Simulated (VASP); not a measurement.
Crystal: ScIr3.

```xyz
4
Lattice="4.2900 0.0000 0.0000 0.0000 4.2900 0.0000 0.0000 0.0000 4.2900" Properties=species:S:1:pos:R:3 pbc="T T T"
Sc    0.0000    0.0000    0.0000
Ir    2.1450    0.0000    0.0000
Ir    0.0000    0.0000    2.1450
Ir    0.0000    2.1450    0.0000
```

```yaml
Program: VASP 6.6.1
Task: relaxation of cell and atoms
Functional: PBEsol
Potentials_or_basis: VASP PAW PBE potentials, release 64 (Sc_sv, Ir)
Cutoff: 500 eV
k_mesh: 6 × 6 × 6
Occupations: methfessel-paxton, width 0.1 eV
Spin: no spin polarisation
```

At the start: pressure 35.6 GPa; volume 19.74 Å³/atom.

Problem. How do energy, volume and symmetry change on relaxing?

Solution. Over 5 steps the energy falls by 511.5 meV/atom and the volume is 25.45 Å³/atom (+28.9 %); space group Pm-3m (No. 221, to 0.1 Å) before and after.

Step by step:
| step | energy change (eV) | largest force (eV/Å) | pressure (GPa) | volume (Å³) |
| --- | --- | --- | --- | --- |
| 1 | 0.0000 | 0.0000 | 35.64 | 78.95 |
| 2 | -0.1053 | 0.0000 | -11.81 | 140.50 |
| 3 | -2.0387 | 0.0000 | -1.29 | 103.54 |
| 4 | -2.0452 | 0.0000 | -0.41 | 102.33 |
| 5 | -2.0459 | 0.0000 | 0.00 | 101.78 |

Final structure:
```
Sc Ir
1.0
     4.66897    0.00000    0.00000
     0.00000    4.66897    0.00000
     0.00000    0.00000    4.66897
Sc Ir
1 3
Direct
  0.00000 0.00000 0.00000
  0.50000 0.00000 0.00000
  0.00000 0.00000 0.50000
  0.00000 0.50000 0.00000
```

Caveat: the volume moved by over 15 % at a fixed basis, so the end points are rough; the PAW data sets were made with another functional, which shifts forces and pressure a little.

The PBEsol cell relaxation behind this (4 atoms in its input) took 58 s (wall time) on one MPI rank of Intel Xeon 8481C. The command was `mpirun -np 1 vasp_std > vasp.out`. The host was shared with other jobs.
